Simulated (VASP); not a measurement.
# CdTe (P1) in VASP: notebook

CdTe is run at these levels: PBE; tasks: single point.

All numbers are computed with VASP 6.6.1; they aren't measurements. Logs are shortened: lines on timing, memory, paths and dates and some standing lists are left out, and cuts for length are marked.

### Step 1. The cell of the first run

The typed cell holds 16 atoms: a = 9.277 Å, b = 9.277 Å, c = 9.277 Å, α = 60.00°, β = 60.00°, γ = 60.00°.

### Step 2. Single point, PBE

File INCAR:

```
SYSTEM = CdTe
  ALGO = Normal
  EDIFF = 1E-7
  ENCUT = 520
  GGA = PE
  ISIF = 2
  ISMEAR = -1
  LASPH = .True.
  LCHARG = .False.
  LREAL = Auto
  LWAVE = .False.
  NBANDS = 86
  NELM = 100
  PREC = Accurate
  SIGMA = 0.112
```

File KPOINTS:

```
k-points
0
Gamma
  2 2 2
  0 0 0
```

File POSCAR:

```
CdTe
1.0
    0.0000000000      6.5599102315      6.5599102315
    6.5599102315      0.0000000000      6.5599102315
    6.5599102315      6.5599102315      0.0000000000
Cd Te
8 8
Direct
   -0.0037053099     -0.0254873152      0.0048159958
    0.0282367431      0.0163214886      0.4848454305
    0.0065234887      0.4763575094     -0.0054695108
    0.0039410600      0.4643542202      0.5377203156
    0.4963392615     -0.0097016571     -0.0140854062
    0.5257225142     -0.0204543195      0.4962285131
    0.4987986702      0.5075001612     -0.0125313453
    0.4662721580      0.5171679764      0.5097864730
    0.1157246781      0.1316221518      0.1303440855
    0.1262754322      0.1088017175      0.6465188319
    0.1095075199      0.6230218640      0.1031732868
    0.1054669158      0.6192271474      0.6419026102
    0.6473172422      0.1628145756      0.1382874106
    0.5767583498      0.1401072526      0.6395174403
    0.6124167646      0.6310435439      0.1359558239
    0.6410163938      0.6123028911      0.5976435441
```

Potentials or basis: VASP PAW PBE potentials, release 64 (Cd, Te).

Command:

```
$ cat potpaw_PBE.64/Cd/POTCAR potpaw_PBE.64/Te/POTCAR > POTCAR
$ mpirun -np 1 vasp_std > vasp.out
```

OUTCAR:

```text
SYSTEM = CdTe
   EDIFF = 1E-7
   ENCUT = 520
   GGA = PE
   ISIF = 2
   ISMEAR = -1
   LASPH = .True.
   LREAL = Auto
   NELM = 100
   PREC = Accurate

 ion  position               nearest neighbor table
   1  0.996  0.975  0.005-  11 2.67  10 2.72  13 2.75   9 3.05
   2  0.028  0.016  0.485-  10 2.69   9 2.70  12 3.04  14 3.43
   3  0.007  0.476  0.995-   9 2.62  12 2.68  11 2.72  15 3.00
   4  0.004  0.464  0.538-  10 2.69  12 2.75  16 2.79  11 3.31
   5  0.496  0.990  0.986-  14 2.64  15 2.73   9 2.89  13 3.61
   6  0.526  0.980  0.496-  14 2.74  13 2.78  16 2.79  10 3.03
[... 8 lines left out ...]
  15  0.612  0.631  0.136-   5 2.73   8 2.84   7 2.93   3 3.00
  16  0.641  0.612  0.598-   8 2.75   6 2.79   4 2.79   7 2.96

  LATTYP: Found a face centered cubic cell.
 ALAT       =    13.1198204630

  Lattice vectors:

 A1 = (   0.0000000000,   6.5599102315,   6.5599102315)
 A2 = (   6.5599102315,   0.0000000000,   6.5599102315)
 A3 = (   6.5599102315,   6.5599102315,   0.0000000000)

Analysis of symmetry for initial positions (statically):
=====================================================================
 Subroutine PRICEL returns:
 Original cell was already a primitive cell.

 Routine SETGRP: Setting up the symmetry group for a
 face centered cubic supercell.

 Subroutine GETGRP returns: Found  1 space group operations
 (whereof  1 operations were pure point group operations)
 out of a pool of 48 trial point group operations.

The static configuration has the point symmetry C_1 .

Analysis of symmetry for dynamics (positions and initial velocities):
=====================================================================
 Subroutine PRICEL returns:
 Original cell was already a primitive cell.

 Routine SETGRP: Setting up the symmetry group for a
 face centered cubic supercell.

 Subroutine GETGRP returns: Found  1 space group operations
 (whereof  1 operations were pure point group operations)
 out of a pool of 48 trial point group operations.

The dynamic configuration has the point symmetry C_1 .

 Subroutine INISYM returns: Found  1 space group operations
 (whereof  1 operations are pure point group operations),
 and found     1 'primitive' translations

----------------------------------------------------------------------------------------

                                     Primitive cell

  volume of cell :     564.5777

[... 104 lines left out ...]
   NFREE  =      0    steps in history (QN), initial steepest desc. (CG)
   ISIF   =      2    stress and relaxation
   ISYM   =      2    0-nonsym 1-usesym 2-fastsym
   POTIM  = 0.5000    time-step for ionic-motion
   TEBEG  =    0.0;   TEEND  =   0.0 temperature during run
   PSTRESS=    0.0 pullay stress
   NELECT =     144.0000    total number of electrons
   NUPDOWN=      -1.0000    fix difference up-down
   EMIN   =  10.00;   EMAX   =-10.00  energy-range for DOS
   EFERMI =   0.00;   METHOD = LEGACY
   ISMEAR =    -1;   SIGMA  =   0.11  broadening in eV -4-tet -1-fermi 0-gaus
   EFERMI_NEDOS =   21; number of points for ismear=-14 and -15
   IALGO  =     38    algorithm
   IMIX   =      4    mixing-type and parameters
     AMIX     =   0.40;   BMIX     =  1.00
     AMIX_MAG =   1.60;   BMIX_MAG =  1.00
  volume/ion in A,a.u.               =      35.29       238.12
  Fermi-wavevector in a.u.,A,eV,Ry     =   1.038216  1.961944 14.665621  1.077893
  Thomas-Fermi vector in A             =   2.172690
   LORBIT       =      0    0 simple, 1 ext, 2 COOP (PROOUT), +10 PAW based schemes
   GGA     = PE    functional components
   LHFCALC =     F    Hartree Fock is set to
   AEXX    =    0.0000 exact exchange contribution
   IVDW    =     0    specifies the selected vdW correction
   LEPSILON=     F    determine dielectric tensor
   LRPA    =     F    only Hartree local field effects (RPA)
 non-spin polarized calculation
  energy-cutoff  :      520.00
  volume of cell :      564.58
 maximum number of plane-waves:     15284
 NGX is ok and might be reduce to    70
   NGX = 35   NGY = 35   NGZ = 35

 number of electron     143.9999999 magnetization

 Free energy of the ion-electron system (eV)
  ---------------------------------------------------
  ext. energy  EPLUGINS =         0.00000000
  ---------------------------------------------------
  free energy    TOTEN  =       -35.95771146 eV

  energy without entropy =      -35.92399098  energy(sigma->0) =      -35.94085122

 E-fermi :   2.5194     XC(G=0):  -8.4111

 val. band max:        2.1845951440   @ k =   0.0000   0.0000   0.0000
 cond. band min:       2.7087457686   @ k =   0.0000   0.0000   0.0000
 fundamental gap:      0.5241506246
 Fermi energy:         2.5193796173

 k-point     1 :       0.0000    0.0000    0.0000
  band No.  band energies     occupation
      1      -9.1762      2.00000
      2      -8.9175      2.00000
      3      -8.8103      2.00000
      4      -8.7594      2.00000
      5      -8.5071      2.00000
      6      -8.4679      2.00000
[... 685 lines left out ...]
     83       6.5363      0.00000
     84       6.6646      0.00000
 [bands above 84 left out]

------------------------ aborting loop because EDIFF is reached ----------------------------------------

  FORCE on cell =-STRESS in cart. coord.  units (eV):
  Direction    XX          YY          ZZ          XY          YZ          ZX
  --------------------------------------------------------------------------------------
  -------------------------------------------------------------------------------------
  Total       10.0665422     11.1484361      9.7845620      0.4276321     -4.3818091      2.4477039
  in kB       28.5671697     31.6374045     27.7669570      1.2135486    -12.4348442      6.9461759
  external PRESSURE =      29.3238437 kB  Pullay stress =       0.0000000 kB

 VOLUME and BASIS-vectors are now :
 -----------------------------------------------------------------------------
  energy-cutoff  :      520.00
  volume of cell :      564.58
      direct lattice vectors                 reciprocal lattice vectors
     0.000000000  6.559910231  6.559910231    -0.076220555  0.076220555  0.076220555
     6.559910231  0.000000000  6.559910231     0.076220555 -0.076220555  0.076220555
     6.559910231  6.559910231  0.000000000     0.076220555  0.076220555 -0.076220555

 POSITION                                       TOTAL-FORCE (eV/Angst)
 -----------------------------------------------------------------------------------
      6.42431      6.56720     12.92832         0.696248      0.144884      0.142794
      3.28761      3.36577      0.29230         0.099100     -0.273281     -1.081085
      9.64889      6.56682      3.16766         0.989485     -0.585060     -0.163972
      6.57352      3.55325      3.07197        -0.264766     -0.759600      0.530127
     12.96378      9.72345      9.75221         0.835712      0.515827     -0.123907
      9.68095      6.70391      9.87442         0.053184     -0.262152     -0.256020
[... 8 lines left out ...]
      5.03145      4.90926      8.15699        -0.400262     -0.002665     -0.024799
      7.93714      8.12550      8.22166         0.716283      0.368828     -0.089278
 -----------------------------------------------------------------------------------
    total drift:                               -0.002482     -0.000281     -0.002801

  FREE ENERGIE OF THE ION-ELECTRON SYSTEM (eV)
  ---------------------------------------------------
  free  energy   TOTEN  =       -35.9577114639 eV

  energy  without entropy=      -35.9239909821  energy(sigma->0) =      -35.94085122
```

OSZICAR:

```text
N       E                     dE             d eps       ncg     rms          rms(c)
DAV:   1     0.955936216804E+03    0.95594E+03   -0.63771E+04  1376   0.146E+03
DAV:   2     0.243588178721E+02   -0.93158E+03   -0.89897E+03  1526   0.342E+02
DAV:   3    -0.370412509202E+02   -0.61400E+02   -0.60832E+02  1576   0.849E+01
[... 12 lines left out ...]
DAV:  16    -0.359577111861E+02   -0.31341E-08   -0.11273E-06  1248   0.362E-03    0.569E-03
DAV:  17    -0.359577113286E+02   -0.14249E-06   -0.10131E-07   936   0.110E-03    0.143E-03
DAV:  18    -0.359577115978E+02   -0.26916E-06   -0.93602E-08   912   0.911E-04    0.113E-03
DAV:  19    -0.359577114878E+02    0.10997E-06   -0.90334E-09   832   0.450E-04    0.437E-04
DAV:  20    -0.359577114639E+02    0.23938E-07   -0.30047E-09   832   0.163E-04
   1 F= -.35957711E+02 E0= -.35940851E+02  d E =-.337205E-01
```

Wall time 12 min (1 thread of AMD EPYC 9R45 (Zen 5), shared host); peak memory 0.76 GiB.

Results:

```yaml
Free_energy: -35.9577 eV
Pressure: 2.9 GPa
Largest_force: 1.600 eV/Å
Band_gap_on_the_k_mesh: 0.52 eV
```

Forces in eV/Å, atoms in the order of the input:
```
Cd   0.696  0.145  0.143
Cd   0.099 -0.273 -1.081
Cd   0.989 -0.585 -0.164
Cd  -0.265 -0.760  0.530
Cd   0.836  0.516 -0.124
Cd   0.053 -0.262 -0.256
Cd   0.534 -0.826  0.371
Cd  -0.545  0.011 -0.113
Te  -1.201  0.582 -0.673
Te  -0.659  0.345  0.513
Te   0.184  1.589 -0.006
Te   0.215 -1.036  0.794
Te  -0.763 -0.098 -1.027
Te  -0.489  0.285  1.208
Te  -0.400 -0.003 -0.025
Te   0.716  0.369 -0.089
```

Caveat: the atoms stand as in a frame of molecular dynamics; spin-orbit coupling is left out, which moves the levels of the heavy elements; forces of over 1 eV/Å act on the atoms, so gaps and moduli don't describe the material at rest.

(Part 1 of 2 ends here.)
